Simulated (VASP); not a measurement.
# Zr2CO2 in VASP: single point with PBEsol

Aim: the single point of Zr2CO2 with PBEsol.

Program: VASP 6.6.1. These are calculated values, not measurements. Logs are shortened: lines on timing, memory, paths and dates and some standing lists are left out, and cuts for length are marked.

## Step 1: The cell of the first run

The cell holds a slab with vacuum, 5 atoms: a = 3.233 Å, b = 3.233 Å, c = 25.940 Å, α = 90.00°, β = 90.00°, γ = 120.00°.

## Step 2: Single point, PBEsol

INCAR reads:

```
ALGO = Normal
DIPOL = 0.5 0.5 0.617
EDIFF = 1E-6
ENCUT = 520
GGA = PS
GGA_COMPAT = False
IDIPOL = 3
ISIF = 2
ISMEAR = 0
LASPH = True
LCHARG = False
LDIPOL = True
LREAL = False
LWAVE = False
NBANDS = 28
NELM = 120
NELMDL = -8
PREC = Accurate
SIGMA = 0.04
```

KPOINTS reads:

```
k-points
0
Gamma
  12 12 1
```

POSCAR reads:

```
Zr2CO2
1.0
    3.2328882931      0.0000000000      0.0000000000
   -1.6164441466      2.7997633894      0.0000000000
    0.0000000000      0.0000000000     25.9400000000
O Zr C
2 2 1
Direct
    0.0000000000      0.0000000000      0.5269143018
    0.3333333333      0.6666666667      0.7078465410
    0.3333333333      0.6666666667      0.5631123723
    0.0000000000      0.0000000000      0.6715638396
    0.6666666667      0.3333333333      0.6173405879
```

Potentials or basis: VASP PAW PBE potentials, release 64 (O, Zr_sv, C).

Run with:

```sh
$ cat potpaw_PBE.64/O/POTCAR potpaw_PBE.64/Zr_sv/POTCAR potpaw_PBE.64/C/POTCAR > POTCAR
$ mpirun -np 1 vasp_std > vasp.out
```

OUTCAR:

```text
EDIFF = 1E-6
   ENCUT = 520
   GGA = PS
   ISIF = 2
   ISMEAR = 0
   LASPH = True
   LREAL = False
   NELM = 120
   NELMDL = -8
   PREC = Accurate

 ion  position               nearest neighbor table
   1  0.000  0.000  0.527-   3 2.09   3 2.09   3 2.09
   2  0.333  0.667  0.708-   4 2.09   4 2.09   4 2.09
   3  0.333  0.667  0.563-   1 2.09   1 2.09   1 2.09   5 2.34   5 2.34   5 2.34   4 3.38   4 3.38
                             4 3.38
   4  0.000  0.000  0.672-   2 2.09   2 2.09   2 2.09   5 2.34   5 2.34   5 2.34   3 3.38   3 3.38
                             3 3.38
   5  0.667  0.333  0.617-   4 2.34   4 2.34   4 2.34   3 2.34   3 2.34   3 2.34

  LATTYP: Found a hexagonal cell.
 ALAT       =     3.2328882931
 C/A-ratio  =     8.0237848166

  Lattice vectors:

 A1 = (   3.2328882931,   0.0000000000,   0.0000000000)
 A2 = (  -1.6164441466,   2.7997633894,   0.0000000000)
 A3 = (   0.0000000000,   0.0000000000,  25.9400000000)

Analysis of symmetry for initial positions (statically):
=====================================================================
 Subroutine PRICEL returns:
 Original cell was already a primitive cell.

 Routine SETGRP: Setting up the symmetry group for a
 hexagonal supercell.

 Subroutine GETGRP returns: Found  6 space group operations
 (whereof  6 operations were pure point group operations)
 out of a pool of 24 trial point group operations.

The static configuration has the point symmetry C_3v.

Analysis of symmetry for dynamics (positions and initial velocities):
=====================================================================
 Subroutine PRICEL returns:
 Original cell was already a primitive cell.

 Routine SETGRP: Setting up the symmetry group for a
 hexagonal supercell.

 Subroutine GETGRP returns: Found  6 space group operations
 (whereof  6 operations were pure point group operations)
 out of a pool of 24 trial point group operations.

The dynamic configuration has the point symmetry C_3v.

 Subroutine INISYM returns: Found  6 space group operations
 (whereof  6 operations are pure point group operations),
 and found     1 'primitive' translations

----------------------------------------------------------------------------------------

                                     Primitive cell

  volume of cell :     234.7913

  direct lattice vectors                    reciprocal lattice vectors
     3.232888293  0.000000000  0.000000000     0.309320926  0.178586520  0.000000000
[... 95 lines left out ...]
   TEBEG  =    0.0;   TEEND  =   0.0 temperature during run
   PSTRESS=    0.0 pullay stress
   NELECT =      40.0000    total number of electrons
   NUPDOWN=      -1.0000    fix difference up-down
   EMIN   =  10.00;   EMAX   =-10.00  energy-range for DOS
   EFERMI =   0.00;   METHOD = LEGACY
   ISMEAR =     0;   SIGMA  =   0.04  broadening in eV -4-tet -1-fermi 0-gaus
   EFERMI_NEDOS =   21; number of points for ismear=-14 and -15
   IALGO  =     38    algorithm
   IMIX   =      4    mixing-type and parameters
     AMIX     =   0.40;   BMIX     =  1.00
     AMIX_MAG =   1.60;   BMIX_MAG =  1.00
  volume/ion in A,a.u.               =      46.96       316.89
  Fermi-wavevector in a.u.,A,eV,Ry     =   0.907544  1.715009 11.206240  0.823635
  Thomas-Fermi vector in A             =   2.031363
   LORBIT       =      0    0 simple, 1 ext, 2 COOP (PROOUT), +10 PAW based schemes
   GGA     = PS    functional components
   LHFCALC =     F    Hartree Fock is set to
   AEXX    =    0.0000 exact exchange contribution
   IVDW    =     0    specifies the selected vdW correction
   LEPSILON=     F    determine dielectric tensor
   LRPA    =     F    only Hartree local field effects (RPA)
 non-spin polarized calculation
 Gauss-broadening in eV      SIGMA  =   0.04
  energy-cutoff  :      520.00
  volume of cell :      234.79
 maximum number of plane-waves:      6432
   NGX = 13   NGY = 13   NGZ = 97

 dipolmoment           0.000000      0.000000     -0.000001 electrons x Angstroem

 number of electron      40.0000011 magnetization

 dipolmoment           0.000000      0.000000      0.000901 electrons x Angstroem

 Free energy of the ion-electron system (eV)
  ---------------------------------------------------
  ext. energy  EPLUGINS =         0.00000000
  ---------------------------------------------------
  free energy    TOTEN  =       -49.54106815 eV

  energy without entropy =      -49.54106815  energy(sigma->0) =      -49.54106815

 E-fermi :  -1.6561     XC(G=0):  -3.4949

 val. band max:       -1.8243706113   @ k =   0.0000   0.0000   0.0000
 cond. band min:      -1.0621180914   @ k =   0.5000  -0.0000   0.0000
 fundamental gap:      0.7622525199
 Fermi energy:        -1.6561476263

 k-point     1 :       0.0000    0.0000    0.0000
  band No.  band energies     occupation
      1     -50.4151      2.00000
      2     -50.3731      2.00000
      3     -28.8994      2.00000
      4     -28.5275      2.00000
      5     -28.1698      2.00000
      6     -28.1698      2.00000
[... 578 lines left out ...]
     27       5.0160      0.00000
     28       5.0172      0.00000

------------------------ aborting loop because EDIFF is reached ----------------------------------------

 vacuum level on the upper side and lower side of the slab       (xc-potential included)        -0.070        -0.080

  FORCE on cell =-STRESS in cart. coord.  units (eV):
  Direction    XX          YY          ZZ          XY          YZ          ZX
  --------------------------------------------------------------------------------------
  -------------------------------------------------------------------------------------
  Total        2.9096973      2.9096973     -0.7828865     -0.0000000      0.0000000     -0.0000000
  in kB       19.8552973     19.8552973     -5.3422888     -0.0000000      0.0000000     -0.0000000
  external PRESSURE =      11.4561019 kB  Pullay stress =       0.0000000 kB

 VOLUME and BASIS-vectors are now :
 -----------------------------------------------------------------------------
  energy-cutoff  :      520.00
  volume of cell :      234.79
      direct lattice vectors                 reciprocal lattice vectors
     3.232888293  0.000000000  0.000000000     0.309320926  0.178586520  0.000000000
    -1.616444147  2.799763389  0.000000000     0.000000000  0.357173040  0.000000000
     0.000000000  0.000000000 25.940000000     0.000000000  0.000000000  0.038550501

 POSITION                                       TOTAL-FORCE (eV/Angst)
 -----------------------------------------------------------------------------------
      0.00000      0.00000     13.66816        -0.000000      0.000000      0.011677
     -0.00000      1.86651     18.36154         0.000000     -0.000000     -0.043111
     -0.00000      1.86651     14.60713        -0.000000      0.000000      0.222863
      0.00000      0.00000     17.42037        -0.000000      0.000000     -0.192709
      1.61644      0.93325     16.01381        -0.000000      0.000000      0.001280
 -----------------------------------------------------------------------------------
    total drift:                                0.000000     -0.000000     -0.000028

  FREE ENERGIE OF THE ION-ELECTRON SYSTEM (eV)
  ---------------------------------------------------
  free  energy   TOTEN  =       -49.5410681453 eV

  energy  without entropy=      -49.5410681453  energy(sigma->0) =      -49.54106815

 vacuum level on the upper side and lower side of the slab         3.481         3.464
```

stdout:

```text
POSCAR found type information on POSCAR O ZrC
 POSCAR found :  3 types and       5 ions
 scaLAPACK will be used
 -----------------------------------------------------------------------------
|                                                                             |
|                                                                             |
|     You enforced a specific xc type in the INCAR file but a different       |
|     I HOPE YOU KNOW WHAT YOU ARE DOING!                                     |
|                                                                             |
 -----------------------------------------------------------------------------

 LDA part: xc-table for (Slater+PW92), standard interpolation
 POSCAR, INCAR and KPOINTS ok, starting setup
 FFT: planning ... GRIDC
 FFT: planning ... GRID_SOFT
 FFT: planning ... GRID
 WAVECAR not read
 entering main loop
```

It took 3.6 min on 1 thread of Intel Xeon (Emerald Rapids), shared host; peak memory 0.39 GiB.

What came out:

```
Free energy            : -49.5411 eV
Largest force          : 0.223 eV/Å
Band gap on the k mesh : 0.76 eV (least direct gap 1.74 eV)
```

Forces on the atoms (eV/Å):
```
O    0.000  0.000  0.012
O    0.000  0.000 -0.043
Zr   0.000  0.000  0.223
Zr   0.000  0.000 -0.193
C    0.000  0.000  0.001
```

Levels at points of the mesh, in eV from the valence-band top:
| k point | band 16 | band 17 | band 18 | band 19 | band 20 | band 21 | band 22 | band 23 | band 24 | band 25 |
| --- | --- | --- | --- | --- | --- | --- | --- | --- | --- | --- |
| (0.00, 0.00, 0.00) | -4.79 | -4.48 | -1.38 | 0.00 | 0.00 | 1.88 | 1.88 | 2.20 | 3.25 | 3.25 |
| (0.50, 0.00, 0.00) | -3.72 | -3.63 | -3.03 | -1.49 | -0.98 | 0.76 | 3.01 | 4.17 | 4.59 | 4.61 |

Caveat: semilocal functionals underestimate gaps, and a narrow one can read as zero; the PAW data sets were made with another functional, which shifts forces and pressure a little.
